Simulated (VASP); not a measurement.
Calculation: PW91 GGA, VASP's PBE PAW potentials (set 64) (plane waves; VASP).

VASP input:

### POSCAR
```
NaF
1.0
  0.0000000000   2.3439701344   2.3439701344
  2.3439701344   0.0000000000   2.3439701344
  2.3439701344   2.3439701344   0.0000000000
Na F
1 1
Direct
  1.0000000000   1.0000000000   1.0000000000
  0.5000000000   0.5000000000   0.5000000000
```

### KPOINTS
```
Regular mesh
0
gamma
 9 9 9
0 0 0
```

INCAR:
```
SYSTEM = NaF
PREC = Accurate; ENCUT = 520; LREAL = F
LASPH = T
EDIFF = 1E-6; NELM = 100; ALGO = Normal
ISMEAR = 0; SIGMA = 0.05
GGA = 91
IBRION = 2; NSW = 60; ISIF = 3
EDIFFG = -0.01
LWAVE = F; LCHARG = F
```

POTCAR, in this order: Na_pv F (PBE.64 set). Program: vasp_std.

Question: Estimate the energy per atom (σ→0), band gap (on the k-mesh).

Answer: 
```json
{
 "energy per atom (σ→0)": "-417.3 kJ/mol-atom",
 "band gap (on the k-mesh)": "6.17 eV"
}
```

File OSZICAR:
```
...
   1 F= -.86508369E+01 E0= -.86508369E+01  d E =-.865084E+01
       N       E                     dE             d eps       ncg     rms          rms(c)
DAV:   1    -0.865113972287E+01   -0.30301E-03   -0.54426E-03   905   0.126E+00    0.132E-01
DAV:   2    -0.865088397237E+01    0.25575E-03   -0.10852E-03   926   0.359E-01    0.353E-02
DAV:   3    -0.865086759988E+01    0.16372E-04   -0.38512E-05   880   0.153E-01    0.185E-02
DAV:   4    -0.865085935971E+01    0.82402E-05   -0.61668E-06   851   0.908E-02    0.284E-03
DAV:   5    -0.865085877156E+01    0.58814E-06   -0.70419E-07   436   0.160E-02
   2 F= -.86508588E+01 E0= -.86508588E+01  d E =-.218532E-04
```

The compound is NaF in the rock salt structure. This run relaxes it. Symmetry was kept, so distortions that lower it aren't found. The start is the result of an earlier pass.
